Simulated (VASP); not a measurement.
All values below come from PBE GGA, VASP's PBE PAW potentials (set 64) (plane waves; VASP 6.6.1).

Input for VASP

KPOINTS:
```
Automatic mesh
0
Gamma
15 15 15
0 0 0
```

File POSCAR:
```
Mo
1
   -1.5534930000     1.5895540000     1.5311130000
    1.5534930000    -1.5895540000     1.5311130000
    1.5534930000     1.5895540000    -1.5311130000
Mo
1
Direct
  0.0000000000   0.0000000000   0.0000000000
```

INCAR:
```
SYSTEM = Mo
PREC = Accurate
ENCUT = 500
EDIFF = 1E-6
NELM = 100
ALGO = Normal
LREAL = .FALSE.
LASPH = .TRUE.
ISMEAR = 1
SIGMA = 0.1
GGA = PE
LMAXMIX = 4
LWAVE = .FALSE.
LCHARG = .FALSE.
ISIF = 2
```

POTCAR, in this order: Mo_sv (PBE.64 set). Program: vasp_std.

Output of the run:

OUTCAR:
```
 ion  position               nearest neighbor table
   1  0.000  0.000  0.000-
  LATTYP: Found a body centered orthorhombic cell.
 ALAT       =     3.0622260000
 B/A-ratio  =     1.0146168180
 C/A-ratio  =     1.0381689660
 Subroutine PRICEL returns:
 Original cell was already a primitive cell.
 Subroutine GETGRP returns: Found  8 space group operations
The static configuration has the point symmetry D_2h.
The dynamic configuration has the point symmetry D_2h.
 Subroutine INISYM returns: Found  8 space group operations
 Subroutine IBZKPT returns following result:
 Found    512 irreducible k-points:

 Following reciprocal coordinates:
            Coordinates               Weight
  0.000000  0.000000  0.000000      1.000000
  0.066667  0.000000 -0.000000      4.000000
  0.133333  0.000000  0.000000      4.000000
  0.200000  0.000000  0.000000      4.000000
  0.266667  0.000000  0.000000      4.000000
  0.333333  0.000000 -0.000000      4.000000
  0.400000  0.000000 -0.000000      4.000000
  0.466667  0.000000 -0.000000      4.000000
  0.000000  0.066667 -0.000000      4.000000
  0.066667  0.066667 -0.000000      8.000000
  0.133333  0.066667  0.000000      8.000000
  0.200000  0.066667  0.000000      8.000000
  0.266667  0.066667 -0.000000      8.000000
  0.333333  0.066667  0.000000      8.000000
  0.400000  0.066667 -0.000000      8.000000
  0.466667  0.066667  0.000000      8.000000
 -0.466667  0.066667  0.000000      8.000000
 -0.400000  0.066667  0.000000      8.000000
 -0.333333  0.066667  0.000000      8.000000
 -0.266667  0.066667 -0.000000      8.000000
 -0.200000  0.066667  0.000000      8.000000
 -0.133333  0.066667  0.000000      8.000000
 -0.066667  0.066667  0.000000      4.000000
...
```

**OSZICAR**
```
       N       E                     dE             d eps       ncg     rms          rms(c)
DAV:   1     0.863658875506E+02    0.86366E+02   -0.81567E+03 11379   0.127E+03
DAV:   2    -0.102715617404E+02   -0.96637E+02   -0.93423E+02 12284   0.335E+02
DAV:   3    -0.115161253701E+02   -0.12446E+01   -0.12310E+01 13041   0.379E+01
DAV:   4    -0.115194245285E+02   -0.32992E-02   -0.32980E-02 12375   0.226E+00
DAV:   5    -0.115194414781E+02   -0.16950E-04   -0.16951E-04 13025   0.159E-01    0.159E+01
DAV:   6    -0.109782960314E+02    0.54115E+00   -0.94123E-01 12239   0.119E+01    0.463E+00
DAV:   7    -0.108976175488E+02    0.80678E-01   -0.21560E-01 13304   0.534E+00    0.887E-01
DAV:   8    -0.108937515545E+02    0.38660E-02   -0.38847E-03 11918   0.903E-01    0.173E-01
DAV:   9    -0.108938079509E+02   -0.56396E-04   -0.97959E-05 13311   0.137E-01    0.789E-02
DAV:  10    -0.108938159158E+02   -0.79649E-05   -0.11720E-05 12068   0.460E-02    0.871E-03
DAV:  11    -0.108938162471E+02   -0.33126E-06   -0.26644E-07  7645   0.560E-03
   1 F= -.10893816E+02 E0= -.10893832E+02  d E =0.460197E-04
```

### OUTCAR
```
------------------------ aborting loop because EDIFF is reached ----------------------------------------
  FORCE on cell =-STRESS in cart. coord.  units (eV):
  Direction    XX          YY          ZZ          XY          YZ          ZX
  --------------------------------------------------------------------------------------
  Total        1.3075235      0.6732124      1.7872232      0.0000000      0.0000000     -0.0000000
  in kB      138.5186587     71.3199272    189.3378986      0.0000000      0.0000000     -0.0000000
  external PRESSURE =     133.0588282 kB  Pullay stress =       0.0000000 kB
  volume of cell :       15.12
      direct lattice vectors                 reciprocal lattice vectors
    -1.553493000  1.589554000  1.531113000     0.000000000  0.314553642  0.326559829
     1.553493000 -1.589554000  1.531113000     0.321855329  0.000000000  0.326559829
     1.553493000  1.589554000 -1.531113000     0.321855329  0.314553642  0.000000000
 POSITION                                       TOTAL-FORCE (eV/Angst)
 -----------------------------------------------------------------------------------
      0.00000      0.00000      0.00000        -0.000000      0.000000     -0.000000
 -----------------------------------------------------------------------------------
    total drift:                                0.000000     -0.000000     -0.000000
  FREE ENERGIE OF THE ION-ELECTRON SYSTEM (eV)
  ---------------------------------------------------
  free  energy   TOTEN  =       -10.8938162471 eV

  energy  without entropy=      -10.8938622668  energy(sigma->0) =      -10.89383159
```
(Selected blocks of OUTCAR.)

OUTCAR:
```
 val. band max:       13.0942031966   @ k =   0.2667  -0.1333   0.1333

 cond. band min:      13.1001708957   @ k =   0.0667   0.0667   0.0667


 Fermi energy:        13.0976722150

 k-point     1 :       0.0000    0.0000    0.0000
  band No.  band energies     occupation
      1     -48.1578      2.00000
      2     -21.3454      2.00000
      3     -21.3453      2.00000
      4     -21.3391      2.00000
      5       5.7920      2.00000
      6      11.5052      2.00000
      7      11.6856      2.00000
      8      11.9474      2.00000
      9      14.5850     -0.00000
     10      15.0943     -0.00000
     11      27.6342      0.00000

 k-point     2 :       0.0667    0.0000   -0.0000
  band No.  band energies     occupation
      1     -48.1451      2.00000
      2     -21.4145      2.00000
      3     -21.3672      2.00000
      4     -21.3428      2.00000
      5       5.9957      2.00000
      6      11.5048      2.00000
      7      11.6658      2.00000
      8      12.0232      2.00000
      9      14.4915     -0.00000
     10      15.0176     -0.00000
     11      27.9285      0.00000

 k-point     3 :       0.1333    0.0000    0.0000
  band No.  band energies     occupation
      1     -48.1089      2.00000
      2     -21.6160      2.00000
      3     -21.4285      2.00000
      4     -21.3447      2.00000
      5       6.5595      2.00000
      6      11.2738      2.00000
      7      11.5741      2.00000
      8      12.5060      2.00000
      9      14.2632     -0.00000
     10      14.9397     -0.00000
     11      28.4279      0.00000

 k-point     4 :       0.2000    0.0000    0.0000
  band No.  band energies     occupation
      1     -48.0552      2.00000
      2     -21.9058      2.00000
      3     -21.5177      2.00000
      4     -21.3475      2.00000
      5       7.3113      2.00000
      6      10.8717      2.00000
      7      11.4388      2.00000
      8      13.3863     -0.00035
      9      14.1655     -0.00000
...
```

The compound is Mo in the bcc structure. The cell was not relaxed at this level and is strained from cubic to body-centred orthorhombic. The run is one of a series of settings (ENCUT = 500 against the base run), some of them coarse on purpose.
